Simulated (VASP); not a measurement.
Level of theory: B3LYP hybrid, VASP's PBE PAW potentials (set 64) (plane waves; VASP).

A VASP calculation is set up with these files.

### KPOINTS_OPT
```
named points and PBE's band edges
5
Reciprocal
  0.000000   0.000000   0.000000 1 ! GAMMA
  0.500000   0.500000   0.500000 1 ! R
  0.500000   0.500000   0.000000 1 ! M
  0.000000   0.500000   0.000000 1 ! X
  0.000000   0.464290   0.000000 1 ! near an edge
```

File KPOINTS:
```
Automatic
0
Gamma
 6 6 6
```

INCAR:
```
! general
SYSTEM   = TlCl
PREC     = Accurate
ENCUT    = 520
LREAL    = F
LASPH    = T
ISYM     = 3

! electronic loop
EDIFF    = 1E-6
NELM     = 60
ALGO     = Normal
LMAXMIX  = 4

! smearing
ISMEAR   = 0
SIGMA    = 0.05

! functional
GGA      = B3
AGGAC    = 0.81
AGGAX    = 0.72
ALDAC    = 0.19
LHFCALC  = T
AEXX     = 0.2
HFRCUT   = -1
PRECFOCK = Fast

! ions
ISIF     = 2

! output
LWAVE    = F
LCHARG   = F
```

### POSCAR
```
TlCl
1
    3.8948867623     0.0000000000     0.0000000000
    0.0000000000     3.8948867623     0.0000000000
    0.0000000000     0.0000000000     3.8948867623
Tl Cl
1 1
Direct
  0.0000000000   0.0000000000   0.0000000000
  0.5000000000   0.5000000000   0.5000000000
```

POTCAR, in this order: Tl_d Cl (PBE.64 set). Program: vasp_std. Read from the step before: WAVECAR.

Output of the run:

File OUTCAR:
```
 ion  position               nearest neighbor table
   1  0.000  0.000  0.000-   2 3.37   2 3.37   2 3.37   2 3.37   2 3.37   2 3.37   2 3.37   2 3.37
  LATTYP: Found a simple cubic cell.
 ALAT       =     3.8948867623
 Subroutine PRICEL returns:
 Original cell was already a primitive cell.
 Subroutine GETGRP returns: Found 48 space group operations
The static configuration has the point symmetry O_h .
The dynamic configuration has the point symmetry O_h .
 Subroutine INISYM returns: Found 48 space group operations
 Subroutine IBZKPT returns following result:
 Found     20 irreducible k-points:

 Following reciprocal coordinates:
            Coordinates               Weight
  0.000000  0.000000  0.000000      1.000000
  0.166667  0.000000  0.000000      6.000000
  0.333333  0.000000  0.000000      6.000000
  0.500000  0.000000  0.000000      3.000000
  0.166667  0.166667  0.000000     12.000000
  0.333333  0.166667  0.000000     24.000000
  0.500000  0.166667  0.000000     12.000000
  0.333333  0.333333  0.000000     12.000000
  0.500000  0.333333  0.000000     12.000000
  0.500000  0.500000  0.000000      3.000000
  0.166667  0.166667  0.166667      8.000000
  0.333333  0.166667  0.166667     24.000000
  0.500000  0.166667  0.166667     12.000000
  0.333333  0.333333  0.166667     24.000000
  0.500000  0.333333  0.166667     24.000000
  0.500000  0.500000  0.166667      6.000000
  0.333333  0.333333  0.333333      8.000000
  0.500000  0.333333  0.333333     12.000000
  0.500000  0.500000  0.333333      6.000000
  0.500000  0.500000  0.500000      1.000000
 Subroutine IBZKPT_HF returns following result:
   k-points           NKPTS =     20   k-points in BZ     NKDIM =    216   number of bands    NBANDS=     14
   number of dos      NEDOS =    301   number of ions     NIONS =      2
   total plane-waves  NPLWV =  27000
   dimension x,y,z NGX =    30 NGY =   30 NGZ =   30
   dimension x,y,z NGXF=    60 NGYF=   60 NGZF=   60
   ions per type =               1   1
   PREC   = accura    normal or accurate (medium, high low for compatibility)
   ISTART =      1    job   : 0-new  1-cont  2-samecut
   ICHARG =      0    charge: 1-file 2-atom 10-const
   ISPIN  =      1    spin polarized calculation?
   LNONCOLLINEAR =      F non collinear calculations
   LSORBIT =      F    spin-orbit coupling
   INIWAV =      1    electr: 0-lowe 1-rand  2-diag
   ENCUT  =  520.0 eV  38.22 Ry    6.18 a.u.   7.24  7.24  7.24*2*pi/ulx,y,z
   NELM   =     60;   NELMIN=  2; NELMDL=  0     # of ELM steps
   EDIFF  = 0.1E-05   stopping-criterion for ELM
   LREAL  =      F    real-space projection
   NLSPLINE    = F    spline interpolate recip. space projectors
   LMAXMIX     =    4 max onsite mixed and CHGCAR
   VOSKOWN=      0    Vosko Wilk Nusair interpolation
   EDIFFG = 0.1E-04   stopping-criterion for IOM
   NSW    =      0    number of steps for IOM
   NBLOCK =      1;   KBLOCK =      1    inner block; outer block
   IBRION =     -1    ionic relax: 0-MD 1-quasi-New 2-CG
   NFREE  =      0    steps in history (QN), initial steepest desc. (CG)
   ISIF   =      2    stress and relaxation
   ISYM   =      3    0-nonsym 1-usesym 2-fastsym
   TEIN   =    0.0    initial temperature
   TEBEG  =    0.0;   TEEND  =   0.0 temperature during run
   SMASS  =  -3.00    Nose mass-parameter (am)
   PSTRESS=    0.0 pullay stress
   NELECT =      20.0000    total number of electrons
   EFERMI =   0.00;   METHOD = LEGACY
   ISMEAR =     0;   SIGMA  =   0.05  broadening in eV -4-tet -1-fermi 0-gaus
   IALGO  =     38    algorithm
   LDIAG  =      T    sub-space diagonalisation (order eigenvalues)
   IMIX   =      1    mixing-type and parameters
     AMIX     =   0.40;   BMIX     =  1.00
     AMIX_MAG =   1.60;   BMIX_MAG =  1.00
...
```

### OSZICAR
```
       N       E                     dE             d eps       ncg     rms          rms(c)
DAV:   1    -0.696815087564E+01   -0.69682E+01   -0.26389E-01   560   0.445E+00    0.444E-01
DAV:   2    -0.696755574195E+01    0.59513E-03   -0.27452E-02   566   0.109E+00    0.305E-01
DAV:   3    -0.696599195079E+01    0.15638E-02   -0.71090E-03   588   0.475E-01    0.164E-01
DAV:   4    -0.696629367332E+01   -0.30172E-03   -0.14644E-03   578   0.192E-01    0.116E-01
DAV:   5    -0.696632796189E+01   -0.34289E-04   -0.32726E-05   596   0.453E-02    0.692E-02
DAV:   6    -0.696633009463E+01   -0.21327E-05   -0.17861E-05   572   0.320E-02    0.394E-02
DAV:   7    -0.696633399417E+01   -0.38995E-05   -0.58169E-06   560   0.187E-02    0.235E-02
DAV:   8    -0.696633579698E+01   -0.18028E-05   -0.10020E-06   400   0.103E-02    0.145E-02
DAV:   9    -0.696633659930E+01   -0.80231E-06   -0.55636E-07   280   0.783E-03
   1 F= -.69663366E+01 E0= -.69663366E+01  d E =-.358032E-18
       N       E                     dE             ncg
```

**OUTCAR**
```
------------------------ aborting loop because EDIFF is reached ----------------------------------------
  FORCE on cell =-STRESS in cart. coord.  units (eV):
  Direction    XX          YY          ZZ          XY          YZ          ZX
  --------------------------------------------------------------------------------------
  Total        0.5175294      0.5175294      0.5175294      0.0000000      0.0000000      0.0000000
  in kB       14.0333429     14.0333429     14.0333429      0.0000000      0.0000000      0.0000000
  external PRESSURE =      14.0333429 kB  Pullay stress =       0.0000000 kB
  volume of cell :       59.09
      direct lattice vectors                 reciprocal lattice vectors
     3.894886762  0.000000000  0.000000000     0.256746874  0.000000000  0.000000000
     0.000000000  3.894886762  0.000000000     0.000000000  0.256746874  0.000000000
     0.000000000  0.000000000  3.894886762     0.000000000  0.000000000  0.256746874
  FREE ENERGIE OF THE ION-ELECTRON SYSTEM (eV)
  ---------------------------------------------------
  free  energy   TOTEN  =        -6.9663365993 eV

  energy  without entropy=       -6.9663365993  energy(sigma->0) =       -6.96633660

  exchange ACFDT corr.  =         0.00000000  see jH, gK, PRB 81, 115126
```
(Selected blocks of OUTCAR.)

The compound is TlCl in the CsCl type structure. It was relaxed first.
